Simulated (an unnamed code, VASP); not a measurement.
**TiTe2 in two plane-wave programs**

Aim: how closely do two programs agree when they are given the same cell, functional and k mesh? The cell is taken from a series of runs on this material, whose earlier steps may have relaxed, scaled, displaced or heated it; both programs get it as it stands.

Method: plane waves, with VASP 6.6.1 beside it; PBE, in the unnamed code.

### 1. Starting point

The cell holds 3 atoms: 1 Ti and 2 Te. Its edges and angles: a = 3.754 Å, b = 3.867 Å, c = 30.424 Å, α = 90.0°, β = 90.0°, γ = 119.0°. Vacuum lies along c.

### 2. VASP: zone-centre phonons, PBE, pair 1

Second derivatives magnify differences that forces hide, and they need a tight electronic threshold.

Lines of VASP's logs that name or quote its potential files are left out.

INCAR

```
SYSTEM = TiTe2
PREC = Accurate
ENCUT = 500
EDIFF = 1E-08
NELM = 120
ISMEAR = 1
SIGMA = 0.2
LREAL = .FALSE.
ALGO = Normal
GGA = PE
NBANDS = 18
LASPH = .TRUE.
LORBIT = 11
LWAVE = .FALSE.
LCHARG = .FALSE.
ISIF = 2
IBRION = 8
GGA_COMPAT = .FALSE.
NELMDL = -8
KPAR = 2
```

POSCAR

```
TiTe2
1.0
    3.7539879042      0.0000000000      0.0000000000
   -1.8769939521      3.3810908462      0.0000000000
    0.0000000000      0.0000000000     30.4240000000
Ti Te
1 2
Direct
    0.0000000000      0.0000000000      0.3286878780
    0.3304466737      0.6608933474      0.3848623702
    0.6695533263      0.3391066526      0.2725133858
```

KPOINTS

```
Automatic mesh
0
Gamma
12 12 1
0 0 0
```

Potentials, in the order of the species: Ti_sv and Te (PBE family, release 64).

Run with:

```
$ mpirun -np 2 vasp_std
```

Numbers of over 12 decimals in the logs are rounded to 6 here.

The log of the run:

```text
[banner, memory and clock lines left out]
running    2 mpi-ranks, on    1 nodes
 distrk:  each k-point on    1 cores,    2 groups
 distr:  one band on    1 cores,    1 groups

 POSCAR found type information on POSCAR TiTe
 POSCAR found :  2 types and       3 ions
 LDA part: xc-table for (Slater+PW92), standard interpolation
 POSCAR, INCAR and KPOINTS ok, starting setup
 FFT: planning ... GRIDC
 FFT: planning ... GRID_SOFT
 FFT: planning ... GRID
 WAVECAR not read
 entering main loop
       N       E                     dE             d eps       ncg     rms          rms(c)
DAV:   1     0.145653808011E+03    0.14565E+03   -0.98349E+03  1908   0.930E+02
DAV:   2     0.659247817081E+00   -0.14499E+03   -0.14262E+03  2060   0.218E+02
DAV:   3    -0.175384908907E+02   -0.18198E+02   -0.18046E+02  2886   0.700E+01
DAV:   4    -0.186110536633E+02   -0.10726E+01   -0.10684E+01  2144   0.166E+01
DAV:   5    -0.187143078726E+02   -0.10325E+00   -0.10320E+00  2432   0.410E+00
DAV:   6    -0.187152046748E+02   -0.89680E-03   -0.89671E-03  2212   0.505E-01
DAV:   7    -0.187152369565E+02   -0.32282E-04   -0.32280E-04  2438   0.821E-02
DAV:   8    -0.187152372052E+02   -0.24866E-06   -0.24860E-06  2180   0.825E-03    0.118E+01
DAV:   9    -0.188818992297E+02   -0.16666E+00   -0.43179E+01  1800   0.406E+01    0.173E+01
DAV:  10    -0.167149503508E+02    0.21669E+01   -0.50606E+01  1978   0.395E+01    0.669E+00
DAV:  11    -0.162847183178E+02    0.43023E+00   -0.14613E+00  1716   0.813E+00    0.304E+00
DAV:  12    -0.161876601026E+02    0.97058E-01   -0.14293E+00  2188   0.765E+00    0.185E+00
DAV:  13    -0.161792614658E+02    0.83986E-02   -0.55576E-01  1848   0.539E+00    0.117E+00
DAV:  14    -0.161608555712E+02    0.18406E-01   -0.14152E-01  1790   0.273E+00    0.325E-01
[...]
DAV:  26    -0.161603665034E+02   -0.33736E-06   -0.58364E-09  1584   0.497E-04    0.830E-04
DAV:  27    -0.161603697022E+02   -0.31988E-05   -0.99270E-08  1534   0.173E-03    0.697E-04
DAV:  28    -0.161603697515E+02   -0.49344E-07   -0.20928E-09  1460   0.362E-04    0.628E-04
DAV:  29    -0.161603705125E+02   -0.76099E-06   -0.96449E-09  1362   0.340E-04    0.212E-04
DAV:  30    -0.161603706696E+02   -0.15713E-06   -0.14955E-09  1408   0.230E-04    0.185E-04
DAV:  31    -0.161603707082E+02   -0.38552E-07    0.52025E-10  1140   0.936E-05    0.634E-05
DAV:  32    -0.161603707472E+02   -0.39034E-07    0.14449E-10  1228   0.133E-04    0.114E-05
DAV:  33    -0.161603707564E+02   -0.91741E-08    0.70197E-10  1026   0.456E-05
   1 F= -.16160371E+02 E0= -.16161192E+02  d E =0.246334E-02
 Linear response reoptimize wavefunctions to high precision
DAV:   1    -0.161603707594E+02   -0.29768E-08    0.75254E-10  1240   0.210E-05
DAV:   2    -0.161603707593E+02    0.34561E-10    0.75812E-10   976   0.980E-06
 Linear response DOF=           6
 Linear response progress:
  Degree of freedom:   1/  6
       N       E                     dE             d eps       ncg     rms          rms(c)
RMM:   1    -0.741529429253E+00   -0.74153E+00    0.11857E+01  1570   0.136E+02
RMM:   2    -0.697281343329E+00    0.44248E-01   -0.42876E-01  2660   0.495E+00    0.209E-01
RMM:   3    -0.695153678823E+00    0.21277E-02   -0.23564E-02  3017   0.106E+00    0.107E-01
RMM:   4    -0.695618454665E+00   -0.46478E-03   -0.16437E-02  3539   0.473E-01    0.397E-02
RMM:   5    -0.696768120459E+00   -0.11497E-02   -0.98650E-04  3580   0.160E-01    0.280E-02
RMM:   6    -0.697339495073E+00   -0.57137E-03   -0.30429E-04  3384   0.832E-02    0.188E-02
RMM:   7    -0.697681428078E+00   -0.34193E-03   -0.54058E-05  3480   0.433E-02    0.408E-03
RMM:   8    -0.697541765282E+00    0.13966E-03   -0.22312E-05  3908   0.209E-02    0.147E-03
RMM:   9    -0.697570828182E+00   -0.29063E-04   -0.91675E-06  3931   0.941E-03    0.425E-04
RMM:  10    -0.697570764037E+00    0.64145E-07   -0.65964E-06  4053   0.497E-03    0.363E-04
RMM:  11    -0.697585635928E+00   -0.14872E-04   -0.42870E-06  3754   0.315E-03    0.990E-05
[...]
RMM:   1    -0.746689384677E+00   -0.74669E+00    0.11752E+01  1559   0.136E+02
RMM:   2    -0.702806643617E+00    0.43883E-01   -0.43482E-01  2728   0.523E+00    0.212E-01
RMM:   3    -0.700243871938E+00    0.25628E-02   -0.23219E-02  3059   0.112E+00    0.109E-01
RMM:   4    -0.700541069732E+00   -0.29720E-03   -0.14761E-02  3617   0.485E-01    0.401E-02
RMM:   5    -0.701721000443E+00   -0.11799E-02   -0.84193E-04  3693   0.153E-01    0.209E-02
RMM:   6    -0.702237060911E+00   -0.51606E-03   -0.26283E-04  3488   0.777E-02    0.197E-02
RMM:   7    -0.702335447219E+00   -0.98386E-04   -0.48417E-05  3441   0.401E-02    0.279E-03
RMM:   8    -0.702307931127E+00    0.27516E-04   -0.17754E-05  4057   0.185E-02    0.123E-03
RMM:   9    -0.702322208360E+00   -0.14277E-04   -0.73704E-06  4092   0.874E-03    0.570E-04
RMM:  10    -0.702329264058E+00   -0.70557E-05   -0.38595E-06  4190   0.444E-03    0.325E-04
RMM:  11    -0.702336074521E+00   -0.68105E-05   -0.30249E-06  4062   0.272E-03    0.149E-04
RMM:  12    -0.702333623282E+00    0.24512E-05   -0.21450E-06  4138   0.171E-03    0.764E-05
RMM:  13    -0.702333531229E+00    0.92053E-07   -0.15974E-06  4162   0.118E-03    0.627E-05
RMM:  14    -0.702334215782E+00   -0.68455E-06   -0.12730E-06  4127   0.854E-04    0.552E-05
[...]
RMM:   9    -0.734995870703E+00   -0.12571E-04   -0.36390E-05  3903   0.142E-02    0.758E-04
RMM:  10    -0.735013755608E+00   -0.17885E-04   -0.29269E-05  3858   0.964E-03    0.277E-04
RMM:  11    -0.735017131072E+00   -0.33755E-05   -0.24410E-05  3981   0.743E-03    0.172E-04
RMM:  12    -0.735016110080E+00    0.10210E-05   -0.19268E-05  3776   0.618E-03    0.961E-05
RMM:  13    -0.735015489652E+00    0.62043E-06   -0.14441E-05  3616   0.538E-03    0.660E-05
RMM:  14    -0.735016930297E+00   -0.14406E-05   -0.10034E-05  3711   0.467E-03    0.861E-05
RMM:  15    -0.735017021538E+00   -0.91241E-07   -0.70703E-06  4026   0.402E-03    0.213E-04
RMM:  16    -0.735017383976E+00   -0.36244E-06   -0.60584E-06  3616   0.361E-03    0.256E-04
RMM:  17    -0.735017302692E+00    0.81284E-07   -0.54136E-06  3684   0.324E-03    0.296E-04
RMM:  18    -0.735017308964E+00   -0.62728E-08   -0.45920E-06  3617   0.296E-03    0.304E-04
RMM:  19    -0.735017299978E+00    0.89869E-08   -0.41956E-06  3554   0.273E-03    0.303E-04
 first order change of Fermi-energy  -0.12653E-02
 force on displaced ion       1 direction 3 :   0.000   0.525  -9.131
 Linear response progress:
  Degree of freedom:   4/  6
       N       E                     dE             d eps       ncg     rms          rms(c)
RMM:   1    -0.425809822574E-01   -0.42581E-01    0.15915E-02  6402   0.106E+00
RMM:   2    -0.413472860347E-01    0.12337E-02   -0.40764E-03  5458   0.333E-01    0.717E-02
RMM:   3    -0.415294976747E-01   -0.18221E-03   -0.71803E-04  6189   0.123E-01    0.395E-02
RMM:   4    -0.416056448353E-01   -0.76147E-04   -0.14203E-04  6725   0.509E-02    0.313E-02
RMM:   5    -0.417415712940E-01   -0.13593E-03   -0.40542E-05  5616   0.352E-02    0.936E-03
RMM:   6    -0.417431361134E-01   -0.15648E-05   -0.13121E-05  5872   0.214E-02    0.534E-03
RMM:   7    -0.417372137639E-01    0.59223E-05   -0.38402E-06  6372   0.940E-03    0.227E-03
RMM:   8    -0.417346231393E-01    0.25906E-05   -0.17164E-06  6743   0.470E-03    0.433E-04
RMM:   9    -0.417349138423E-01   -0.29070E-06   -0.30261E-06  6805   0.191E-03    0.338E-04
RMM:  10    -0.417353021069E-01   -0.38826E-06    0.98163E-07  7049   0.921E-04    0.902E-05
RMM:  11    -0.417353945557E-01   -0.92449E-07   -0.45576E-07  7043   0.465E-04    0.380E-05
RMM:  12    -0.417353532501E-01    0.41306E-07    0.54989E-07  7040   0.251E-04    0.175E-05
RMM:  13    -0.417353644005E-01   -0.11150E-07   -0.31341E-07  7145   0.141E-04    0.118E-05
RMM:  14    -0.417353754188E-01   -0.11018E-07    0.18592E-07  6973   0.832E-05    0.296E-06
RMM:  15    -0.417353740371E-01    0.13817E-08   -0.84588E-08  7152   0.508E-05    0.312E-06
 first order change of Fermi-energy  -0.23039E-02
 force on displaced ion       2 direction 1 :  -2.716   0.001   0.001
 Linear response progress:
  Degree of freedom:   5/  6
       N       E                     dE             d eps       ncg     rms          rms(c)
RMM:   1    -0.437271051843E-01   -0.43727E-01    0.16755E-02  3719   0.107E+00
RMM:   2    -0.423343593497E-01    0.13927E-02   -0.42311E-03  3253   0.338E-01    0.716E-02
RMM:   3    -0.425252114145E-01   -0.19085E-03   -0.71803E-04  3545   0.126E-01    0.415E-02
RMM:   4    -0.426049640712E-01   -0.79753E-04   -0.14207E-04  3621   0.566E-02    0.331E-02
RMM:   5    -0.426701547140E-01   -0.65191E-04   -0.47203E-05  3223   0.461E-02    0.307E-02
RMM:   6    -0.427500277890E-01   -0.79873E-04   -0.23604E-05  3043   0.379E-02    0.481E-03
RMM:   7    -0.427460347229E-01    0.39931E-05   -0.84939E-06  3951   0.149E-02    0.271E-03
RMM:   8    -0.427414851985E-01    0.45495E-05   -0.17223E-06  3869   0.565E-03    0.638E-04
RMM:   9    -0.427437085823E-01   -0.22234E-05   -0.20599E-06  4110   0.262E-03    0.438E-04
RMM:  10    -0.427437442581E-01   -0.35676E-07    0.85528E-08  4093   0.122E-03    0.216E-04
RMM:  11    -0.427439038206E-01   -0.15956E-06   -0.75570E-07  3947   0.662E-04    0.566E-05
RMM:  12    -0.427437187455E-01    0.18508E-06    0.28436E-07  4087   0.351E-04    0.257E-05
RMM:  13    -0.427437467577E-01   -0.28012E-07   -0.56723E-07  4139   0.197E-04    0.128E-05
RMM:  14    -0.427437575906E-01   -0.10833E-07    0.98428E-08  4055   0.109E-04    0.791E-06
RMM:  15    -0.427437587280E-01   -0.11374E-08   -0.15046E-07  4095   0.627E-05    0.295E-06
RMM:  16    -0.427437700224E-01   -0.11294E-07    0.25054E-08  3960   0.390E-05    0.329E-06
RMM:  17    -0.427437772049E-01   -0.71825E-08   -0.33180E-08  3933   0.259E-05    0.212E-06
 first order change of Fermi-energy   0.12936E-01
 force on displaced ion       2 direction 2 :   0.000  -2.742   0.247
 Linear response progress:
  Degree of freedom:   6/  6
       N       E                     dE             d eps       ncg     rms          rms(c)
RMM:   1    -0.805651447144E-01   -0.80565E-01    0.34284E-02  3715   0.119E+00
RMM:   2    -0.789318222055E-01    0.16333E-02   -0.47938E-03  3356   0.354E-01    0.112E-01
RMM:   3    -0.791290498325E-01   -0.19723E-03   -0.87085E-04  3061   0.206E-01    0.114E-01
RMM:   4    -0.790361842739E-01    0.92866E-04   -0.40615E-04  2967   0.156E-01    0.486E-02
RMM:   5    -0.790536406882E-01   -0.17456E-04   -0.11046E-04  3388   0.617E-02    0.348E-02
RMM:   6    -0.791034971864E-01   -0.49856E-04   -0.37155E-05  3368   0.408E-02    0.927E-03
RMM:   7    -0.791000491994E-01    0.34480E-05   -0.11787E-05  3795   0.191E-02    0.532E-03
RMM:   8    -0.790993705039E-01    0.67870E-06   -0.35464E-06  3962   0.913E-03    0.272E-03
RMM:   9    -0.790990253167E-01    0.34519E-06   -0.16855E-06  3887   0.452E-03    0.111E-03
RMM:  10    -0.791000205574E-01   -0.99524E-06   -0.22697E-06  3987   0.217E-03    0.604E-04
RMM:  11    -0.791004194904E-01   -0.39893E-06    0.38217E-07  3691   0.136E-03    0.398E-04
RMM:  12    -0.791003637760E-01    0.55714E-07   -0.69414E-07  3905   0.658E-04    0.109E-04
RMM:  13    -0.791005436728E-01   -0.17990E-06   -0.71052E-07  3737   0.355E-04    0.323E-05
RMM:  14    -0.791007557119E-01   -0.21204E-06   -0.42205E-07  3667   0.239E-04    0.818E-05
RMM:  15    -0.791009067621E-01   -0.15105E-06   -0.43937E-07  3776   0.142E-04    0.343E-05
RMM:  16    -0.791009775510E-01   -0.70789E-07   -0.65013E-08  3735   0.866E-05    0.249E-05
RMM:  17    -0.791010196281E-01   -0.42077E-07   -0.17799E-08  3550   0.790E-05    0.921E-06
RMM:  18    -0.791010153236E-01    0.43045E-08   -0.79151E-09  3981   0.387E-05    0.823E-06
 first order change of Fermi-energy   0.17794E+00
 force on displaced ion       2 direction 3 :  -0.000   0.259  -6.294
 Linear response finished
```

OUTCAR, selected parts (step 2):

```text
ion  position               nearest neighbor table
   1  0.000  0.000  0.329-   3 2.79   3 2.79   2 2.79   2 2.79   3 2.81   2 2.81
   2  0.330  0.661  0.385-   1 2.79   1 2.79   1 2.81
   3  0.670  0.339  0.273-   1 2.79   1 2.79   1 2.81

  LATTYP: Found a base centered orthorhombic cell.
 ALAT       =     3.7539879042
 B/A-ratio  =     1.8013328399
 C/A-ratio  =     8.1044480633

 Subroutine GETGRP returns: Found  4 space group operations
 (whereof  2 operations were pure point group operations)

The static configuration has the point symmetry C_1h.
 The point group associated with its full space group is C_2h.

 Found     43 irreducible k-points:

   k-points           NKPTS =     43   k-points in BZ     NKDIM =     43   number of bands    NBANDS=     18

   dimension x,y,z NGX =    28 NGY =   28 NGZ =  224
   dimension x,y,z NGXF=    56 NGYF=   56 NGZF=  448

   ENCUT  =  500.0 eV  36.75 Ry    6.06 a.u.   6.84  7.05 55.47*2*pi/ulx,y,z

   NELECT =      24.0000    total number of electrons

 k-points in reciprocal lattice and weights: Automatic mesh
   0.00000000  0.00000000  0.00000000       0.007
   0.08333333  0.00000000  0.00000000       0.028
   0.16666667  0.00000000  0.00000000       0.028
   0.25000000  0.00000000  0.00000000       0.028
   0.33333333 -0.00000000  0.00000000       0.028
   0.41666667  0.00000000  0.00000000       0.028
   0.50000000  0.00000000  0.00000000       0.014
   0.00000000  0.08333333  0.00000000       0.014
   0.08333333  0.08333333  0.00000000       0.028
[...]
0.16666667  0.41666667  0.00000000       0.014
   0.00000000  0.50000000  0.00000000       0.007

 average (electrostatic) potential at core
       1 -84.2045       2 -96.4872       3 -96.4872

  Total       -0.3122550     -1.3271746      0.0160700      0.0000000     -0.0014697      0.0000000
  in kB       -1.2955492     -5.5064617      0.0666744      0.0000000     -0.0060977      0.0000000
  external PRESSURE =      -2.2451122 kB  Pullay stress =       0.0000000 kB

  energy-cutoff  :      500.00
  volume of cell :      386.16
      direct lattice vectors                 reciprocal lattice vectors
     3.753987904  0.000000000  0.000000000     0.266383384  0.147881268  0.000000000
    -1.876993952  3.381090846  0.000000000     0.000000000  0.295762535  0.000000000
     0.000000000  0.000000000 30.424000000     0.000000000  0.000000000  0.032868788

 POSITION                                       TOTAL-FORCE (eV/Angst)
 -----------------------------------------------------------------------------------
      0.00000      0.00000     10.00000         0.000000      0.000000      0.000000
      0.00000      2.23454     11.70905         0.000000     -0.000693      0.008279
      1.87699      1.14655      8.29095        -0.000000      0.000693     -0.008279
 -----------------------------------------------------------------------------------
    total drift:                                0.000000      0.000002     -0.000015

 Eigenvectors and eigenvalues of the dynamical matrix
 ----------------------------------------------------

   1 f  =    7.458787 THz    46.864939 2PiTHz  248.798342 cm-1    30.847049 meV
             X         Y         Z           dx          dy          dz
      0.000000  0.000000 10.000000    -0.000000   -0.078087    0.914200
      0.000000  2.234540 11.709053    -0.000000    0.023748   -0.280190
      1.876994  1.146550  8.290947     0.000000    0.023748   -0.280190

   2 f  =    4.246746 THz    26.683092 2PiTHz  141.656199 cm-1    17.563122 meV
             X         Y         Z           dx          dy          dz
      0.000000  0.000000 10.000000     0.000000   -0.913629   -0.078016
      0.000000  2.234540 11.709053    -0.000000    0.281119    0.023863
      1.876994  1.146550  8.290947    -0.000000    0.281119    0.023863

   3 f  =    4.066972 THz    25.553537 2PiTHz  135.659576 cm-1    16.819636 meV
             X         Y         Z           dx          dy          dz
      0.000000  0.000000 10.000000     0.917113    0.000000    0.000000
      0.000000  2.234540 11.709053    -0.281872   -0.000000    0.000000
      1.876994  1.146550  8.290947    -0.281872    0.000000   -0.000000

   4 f  =    3.922312 THz    24.644612 2PiTHz  130.834239 cm-1    16.221371 meV
             X         Y         Z           dx          dy          dz
      0.000000  0.000000 10.000000     0.000000   -0.000000    0.000000
      0.000000  2.234540 11.709053    -0.000000    0.042582   -0.705823
      1.876994  1.146550  8.290947     0.000000   -0.042582    0.705823

   5 f  =    2.788234 THz    17.518992 2PiTHz   93.005480 cm-1    11.531205 meV
             X         Y         Z           dx          dy          dz
      0.000000  0.000000 10.000000    -0.000000    0.000000    0.000000
      0.000000  2.234540 11.709053     0.707107   -0.000000   -0.000000
      1.876994  1.146550  8.290947    -0.707107    0.000000    0.000000

   6 f  =    2.749762 THz    17.277267 2PiTHz   91.722203 cm-1    11.372099 meV
             X         Y         Z           dx          dy          dz
      0.000000  0.000000 10.000000     0.000000    0.000000    0.000000
      0.000000  2.234540 11.709053     0.000000    0.705823    0.042582
      1.876994  1.146550  8.290947    -0.000000   -0.705823   -0.042582

   7 f/i=    0.001795 THz     0.011279 2PiTHz    0.059881 cm-1     0.007424 meV
             X         Y         Z           dx          dy          dz
      0.000000  0.000000 10.000000    -0.000000   -0.013702    0.397438
      0.000000  2.234540 11.709053    -0.000000   -0.022158    0.648411
      1.876994  1.146550  8.290947    -0.000000   -0.022158    0.648411

   8 f/i=    0.005156 THz     0.032399 2PiTHz    0.172000 cm-1     0.021325 meV
             X         Y         Z           dx          dy          dz
      0.000000  0.000000 10.000000     0.398628   -0.000000    0.000000
      0.000000  2.234540 11.709053     0.648497   -0.000000    0.000000
      1.876994  1.146550  8.290947     0.648497   -0.000000    0.000000

   9 f/i=    0.007304 THz     0.045895 2PiTHz    0.243651 cm-1     0.030209 meV
             X         Y         Z           dx          dy          dz
      0.000000  0.000000 10.000000     0.000000    0.398743    0.013932
      0.000000  2.234540 11.709053     0.000000    0.648010    0.022088
      1.876994  1.146550  8.290947     0.000000    0.648010    0.022088

 ELASTIC MODULI CONTR FROM IONIC RELAXATION (kBar)
 Direction    XX          YY          ZZ          XY          YZ          ZX
 --------------------------------------------------------------------------------
 XX         -61.0541    -43.3087   -101.3443     -0.0000     32.0316      0.0000
 YY         -43.3087    -53.8327    -95.9911     -0.0000    -22.6454      0.0000
 ZZ        -101.3443    -95.9911   -193.3583     -0.0000      5.8576      0.0000
 XY          -0.0000     -0.0000     -0.0000    -13.6316     -0.0000     33.2337
 YZ          32.0316    -22.6454      5.8576     -0.0000   -105.8579      0.0000
 ZX           0.0000      0.0000      0.0000     33.2337      0.0000    -81.0238
 --------------------------------------------------------------------------------
```

(Continued in part 2 of 2.)

[Lines on the potential files, build, host, timing and source positions are cut from VASP's logs without a mark.]

[Logs are printed without paths, hosts, clocks, repeated set-up lines and the standing remarks that a program may print on its own settings, such as how far it seeks lower states.]

[Hosts, paths, dates, database ids (printed as entryN), source tags and the programs' standing remarks are cut or masked in the printed files.]

[VASP runs that did not converge can be left out without a line of their own.]
